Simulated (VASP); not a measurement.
# RbBiO3 (Pm-3m) in VASP: single point with PBEsol

Aim: the single point of RbBiO3 with PBEsol.

Everything below comes from runs of VASP 6.6.1. Logs are shortened: lines on timing, memory, paths and dates and some standing lists are left out, and cuts for length are marked.

## (1) The cell of the first run

The structure is cubic, space group Pm-3m (No. 221). The conventional cell has a = 4.252 Å, b = 4.252 Å, c = 4.252 Å, α = 90.00°, β = 90.00°, γ = 90.00°. Within 4.0 Å of Rb (site symmetry m-3m) lie 12 O at 3.01 Å and 8 Bi at 3.68 Å. Bi (site symmetry m-3m) has 6 O at 2.13 Å within 2.8 Å. Within 2.8 Å of O (site symmetry 4/mmm) lie 2 Bi at 2.13 Å.

## (2) Single point, PBEsol

Input file INCAR:

```
SYSTEM = RbBiO3
ALGO = Normal
EDIFF = 1E-6
ENCUT = 600
GGA = PS
GGA_COMPAT = .FALSE.
ISIF = 2
ISMEAR = 1
LASPH = .TRUE.
LCHARG = .TRUE.
LELF = .TRUE.
LREAL = .FALSE.
LVHAR = .TRUE.
LWAVE = .FALSE.
NBANDS = 29
NELM = 120
PREC = Accurate
SIGMA = 0.02
```

Input file KPOINTS:

```
k-points
0
G
  5 5 5
  0 0 0
```

Input file POSCAR:

```
RbBiO3
1.0
    4.2518950638      0.0000000000      0.0000000000
    0.0000000000      4.2518950638      0.0000000000
    0.0000000000      0.0000000000      4.2518950638
Rb Bi O
1 1 3
Direct
    0.0000000000      0.0000000000      0.0000000000
    0.5000000000      0.5000000000      0.5000000000
    0.5000000000      0.5000000000      0.0000000000
    0.0000000000      0.5000000000      0.5000000000
    0.5000000000      0.0000000000      0.5000000000
```

Potentials or basis: VASP PAW PBE potentials, release 64 (Rb_sv, Bi_d, O).

Command:

```
$ cat potpaw_PBE.64/Rb_sv/POTCAR potpaw_PBE.64/Bi_d/POTCAR potpaw_PBE.64/O/POTCAR > POTCAR
$ mpirun -np 1 vasp_std > vasp.out
```

OUTCAR:

```text
SYSTEM = RbBiO3
   EDIFF = 1E-6
   ENCUT = 600
   GGA = PS
   ISIF = 2
   ISMEAR = 1
   LASPH = .TRUE.
   LREAL = .FALSE.
   NELM = 120
   PREC = Accurate

 ion  position               nearest neighbor table
   1  0.000  0.000  0.000-   3 3.01   4 3.01   5 3.01   4 3.01   5 3.01   3 3.01   4 3.01   4 3.01
                             3 3.01   5 3.01   5 3.01   3 3.01   2 3.68   2 3.68   2 3.68   2 3.68
   2  0.500  0.500  0.500-   3 2.13   4 2.13   5 2.13   3 2.13   5 2.13   4 2.13   1 3.68   1 3.68
                             1 3.68   1 3.68   1 3.68   1 3.68   1 3.68   1 3.68
   3  0.500  0.500  0.000-   2 2.13   2 2.13   1 3.01   1 3.01   1 3.01   1 3.01
   4  0.000  0.500  0.500-   2 2.13   2 2.13   1 3.01   1 3.01   1 3.01   1 3.01
   5  0.500  0.000  0.500-   2 2.13   2 2.13   1 3.01   1 3.01   1 3.01   1 3.01

  LATTYP: Found a simple cubic cell.
 ALAT       =     4.2518950638

  Lattice vectors:

 A1 = (   4.2518950638,   0.0000000000,   0.0000000000)
 A2 = (   0.0000000000,   4.2518950638,   0.0000000000)
 A3 = (   0.0000000000,   0.0000000000,   4.2518950638)

Analysis of symmetry for initial positions (statically):
=====================================================================
 Subroutine PRICEL returns:
 Original cell was already a primitive cell.

 Routine SETGRP: Setting up the symmetry group for a
 simple cubic supercell.

 Subroutine GETGRP returns: Found 48 space group operations
 (whereof 48 operations were pure point group operations)
 out of a pool of 48 trial point group operations.

The static configuration has the point symmetry O_h .

Analysis of symmetry for dynamics (positions and initial velocities):
=====================================================================
 Subroutine PRICEL returns:
 Original cell was already a primitive cell.

 Routine SETGRP: Setting up the symmetry group for a
 simple cubic supercell.

 Subroutine GETGRP returns: Found 48 space group operations
 (whereof 48 operations were pure point group operations)
 out of a pool of 48 trial point group operations.

The dynamic configuration has the point symmetry O_h .

 Subroutine INISYM returns: Found 48 space group operations
 (whereof 48 operations are pure point group operations),
 and found     1 'primitive' translations

----------------------------------------------------------------------------------------

                                     Primitive cell

  volume of cell :      76.8684

  direct lattice vectors                    reciprocal lattice vectors
     4.251895064  0.000000000  0.000000000     0.235189247  0.000000000  0.000000000
     0.000000000  4.251895064  0.000000000     0.000000000  0.235189247  0.000000000
     0.000000000  0.000000000  4.251895064     0.000000000  0.000000000  0.235189247

  length of vectors
     4.251895064  4.251895064  4.251895064     0.235189247  0.235189247  0.235189247

  position of ions in fractional coordinates (direct lattice)
     0.000000000  0.000000000  0.000000000
     0.500000000  0.500000000  0.500000000
     0.500000000  0.500000000  0.000000000
     0.000000000  0.500000000  0.500000000
     0.500000000  0.000000000  0.500000000

  ion indices of the primitive-cell ions
   primitive index   ion index
                 1           1
                 2           2
                 3           3
                 4           4
                 5           5

----------------------------------------------------------------------------------------

 KPOINTS: k-points

Automatic generation of k-mesh.
 Grid dimensions read from file:
 generate k-points for:    5    5    5

 Generating k-lattice:

  Cartesian coordinates                     Fractional coordinates (reciprocal lattice)
     0.047037849  0.000000000  0.000000000     0.200000000  0.000000000  0.000000000
     0.000000000  0.047037849  0.000000000     0.000000000  0.200000000  0.000000000
     0.000000000  0.000000000  0.047037849     0.000000000  0.000000000  0.200000000

  Length of vectors
     0.047037849  0.047037849  0.047037849

  Shift w.r.t. Gamma in fractional coordinates (k-lattice)
     0.000000000  0.000000000  0.000000000

 Subroutine IBZKPT returns following result:
 ===========================================

 Found     10 irreducible k-points:

 Following reciprocal coordinates:
            Coordinates               Weight
  0.000000  0.000000  0.000000      1.000000
  0.200000  0.000000  0.000000      6.000000
  0.400000  0.000000  0.000000      6.000000
  0.200000  0.200000  0.000000     12.000000
  0.400000  0.200000  0.000000     24.000000
  0.400000  0.400000  0.000000     12.000000
  0.200000  0.200000  0.200000      8.000000
  0.400000  0.200000  0.200000     24.000000
  0.400000  0.400000  0.200000     24.000000
  0.400000  0.400000  0.400000      8.000000
   k-points           NKPTS =     10   k-points in BZ     NKDIM =     10   number of bands    NBANDS=     29
   number of dos      NEDOS =    301   number of ions     NIONS =      5
   total plane-waves  NPLWV =  46656
   dimension x,y,z NGX =    36 NGY =   36 NGZ =   36
   dimension x,y,z NGXF=    72 NGYF=   72 NGZF=   72
   ions per type =               1   1   3
   NGX,Y,Z   is equivalent  to a cutoff of  14.08, 14.08, 14.08 a.u.
   NGXF,Y,Z  is equivalent  to a cutoff of  28.15, 28.15, 28.15 a.u.
 SYSTEM =  RbBiO3
   PREC   = accura    normal or accurate (medium, high low for compatibility)
   ISTART =      0    job   : 0-new  1-cont  2-samecut
   ICHARG =      2    charge: 1-file 2-atom 10-const
   ISPIN  =      1    spin polarized calculation?
   LNONCOLLINEAR =      F non collinear calculations
   LSORBIT =      F    spin-orbit coupling
   LASPH  =      T    aspherical Exc in radial PAW
   ENCUT  =  600.0 eV  44.10 Ry    6.64 a.u.   8.49  8.49  8.49*2*pi/ulx,y,z
   NELM   =    120;   NELMIN=  2; NELMDL= -5     # of ELM steps
   EDIFF  = 0.1E-05   stopping-criterion for ELM
   LREAL  =      F    real-space projection
   EDIFFG = 0.1E-04   stopping-criterion for IOM
   NSW    =      0    number of steps for IOM
   IBRION =     -1    ionic relax: 0-MD 1-quasi-New 2-CG
   NFREE  =      0    steps in history (QN), initial steepest desc. (CG)
   ISIF   =      2    stress and relaxation
   ISYM   =      2    0-nonsym 1-usesym 2-fastsym
   POTIM  = 0.5000    time-step for ionic-motion
   TEBEG  =    0.0;   TEEND  =   0.0 temperature during run
   PSTRESS=    0.0 pullay stress
   NELECT =      42.0000    total number of electrons
   NUPDOWN=      -1.0000    fix difference up-down
   EMIN   =  10.00;   EMAX   =-10.00  energy-range for DOS
   EFERMI =   0.00;   METHOD = LEGACY
   ISMEAR =     1;   SIGMA  =   0.02  broadening in eV -4-tet -1-fermi 0-gaus
   EFERMI_NEDOS =   21; number of points for ismear=-14 and -15
   IALGO  =     38    algorithm
   IMIX   =      4    mixing-type and parameters
     AMIX     =   0.40;   BMIX     =  1.00
     AMIX_MAG =   1.60;   BMIX_MAG =  1.00
  volume/ion in A,a.u.               =      15.37       103.75
  Fermi-wavevector in a.u.,A,eV,Ry     =   1.338368  2.529148 24.371131  1.791228
  Thomas-Fermi vector in A             =   2.466843
   LORBIT       =      0    0 simple, 1 ext, 2 COOP (PROOUT), +10 PAW based schemes
   GGA     = PS    functional components
   LHFCALC =     F    Hartree Fock is set to
   AEXX    =    0.0000 exact exchange contribution
   IVDW    =     0    specifies the selected vdW correction
   LEPSILON=     F    determine dielectric tensor
   LRPA    =     F    only Hartree local field effects (RPA)
 non-spin polarized calculation
 Methfessel and Paxton  Order N= 1 SIGMA  =   0.02
  energy-cutoff  :      600.00
  volume of cell :       76.87
 maximum number of plane-waves:      2582
 NGX is ok and might be reduce to    36
   NGX = 17   NGY = 17   NGZ = 17

 number of electron      42.0000028 magnetization

 Free energy of the ion-electron system (eV)
  ---------------------------------------------------
  ext. energy  EPLUGINS =         0.00000000
  ---------------------------------------------------
  free energy    TOTEN  =       -26.44912016 eV

  energy without entropy =      -26.44795208  energy(sigma->0) =      -26.44873080

 E-fermi :   2.5589     XC(G=0): -10.5920

 val. band max:        2.5561098480   @ k =   0.4000   0.4000   0.2000
 cond. band min:       2.6021698236   @ k =   0.4000   0.4000   0.4000
 fundamental gap:      0.0460599756
 Fermi energy:         2.5588638429

 k-point     1 :       0.0000    0.0000    0.0000
  band No.  band energies     occupation
      1     -20.9619      2.00000
      2     -19.5986      2.00000
      3     -19.5986      2.00000
      4     -18.9737      2.00000
      5     -18.9737      2.00000
      6     -18.9737      2.00000
[... 21 lines left out ...]
     28      12.4328      0.00000
     29      13.7142      0.00000

 k-point     2 :       0.2000    0.0000    0.0000
  band No.  band energies     occupation
      1     -20.9490      2.00000
      2     -19.5981      2.00000
      3     -19.5222      2.00000
      4     -18.9783      2.00000
      5     -18.9783      2.00000
      6     -18.9735      2.00000
[... 21 lines left out ...]
     28      12.6083      0.00000
     29      13.1427      0.00000

 k-point     3 :       0.4000    0.0000    0.0000
  band No.  band energies     occupation
      1     -20.9280      2.00000
      2     -19.5973      2.00000
      3     -19.3946      2.00000
      4     -18.9857      2.00000
      5     -18.9857      2.00000
      6     -18.9733      2.00000
[... 21 lines left out ...]
     28      12.8153      0.00000
     29      12.9803      0.00000

 k-point     4 :       0.2000    0.2000    0.0000
  band No.  band energies     occupation
      1     -20.9381      2.00000
      2     -19.5608      2.00000
      3     -19.4800      2.00000
      4     -18.9822      2.00000
      5     -18.9782      2.00000
      6     -18.9780      2.00000
[... 149 lines left out ...]
     28      13.0325      0.00000
     29      13.6021      0.00000

 k-point     9 :       0.4000    0.4000    0.2000
  band No.  band energies     occupation
      1     -20.9005      2.00000
      2     -19.4136      2.00000
      3     -19.2610      2.00000
      4     -18.9950      2.00000
      5     -18.9900      2.00000
      6     -18.9893      2.00000
[... 21 lines left out ...]
     28      13.8857      0.00000
     29      13.9567      0.00000

 k-point    10 :       0.4000    0.4000    0.4000
  band No.  band energies     occupation
      1     -20.8885      2.00000
      2     -19.2606      2.00000
      3     -19.2606      2.00000
      4     -18.9979      2.00000
      5     -18.9979      2.00000
      6     -18.9964      2.00000
[... 21 lines left out ...]
     28      14.2428      0.00000
     29      14.2653      0.00000

------------------------ aborting loop because EDIFF is reached ----------------------------------------

  FORCE on cell =-STRESS in cart. coord.  units (eV):
  Direction    XX          YY          ZZ          XY          YZ          ZX
  --------------------------------------------------------------------------------------
  -------------------------------------------------------------------------------------
  Total        0.5399826      0.5399826      0.5399826      0.0000000      0.0000000      0.0000000
  in kB       11.2549291     11.2549291     11.2549291      0.0000000      0.0000000      0.0000000
  external PRESSURE =      11.2549291 kB  Pullay stress =       0.0000000 kB

 VOLUME and BASIS-vectors are now :
 -----------------------------------------------------------------------------
  energy-cutoff  :      600.00
  volume of cell :       76.87
      direct lattice vectors                 reciprocal lattice vectors
     4.251895064  0.000000000  0.000000000     0.235189247  0.000000000  0.000000000
     0.000000000  4.251895064  0.000000000     0.000000000  0.235189247  0.000000000
     0.000000000  0.000000000  4.251895064     0.000000000  0.000000000  0.235189247

 POSITION                                       TOTAL-FORCE (eV/Angst)
 -----------------------------------------------------------------------------------
      0.00000      0.00000      0.00000         0.000000      0.000000      0.000000
      2.12595      2.12595      2.12595         0.000000      0.000000      0.000000
      2.12595      2.12595      0.00000         0.000000      0.000000      0.000000
      0.00000      2.12595      2.12595         0.000000      0.000000      0.000000
      2.12595      0.00000      2.12595         0.000000      0.000000      0.000000
 -----------------------------------------------------------------------------------
    total drift:                                0.000000      0.000000      0.000000

  FREE ENERGIE OF THE ION-ELECTRON SYSTEM (eV)
  ---------------------------------------------------
  free  energy   TOTEN  =       -26.4491201594 eV

  energy  without entropy=      -26.4479520793  energy(sigma->0) =      -26.44873080
```

It took 58 s on 1 thread of Intel Xeon 8259CL, shared host; peak memory 0.21 GiB.

Results:

```
Free energy            : -26.4491 eV
Pressure               : 1.1 GPa
Band gap on the k mesh : zero (band 21 reaches 2.60 eV, above the bottom of band 22 at 1.98 eV)
```

Caveat: the PAW data sets were made with another functional, which shifts forces and pressure a little; spin-orbit coupling is left out, which moves the levels of the heavy elements.
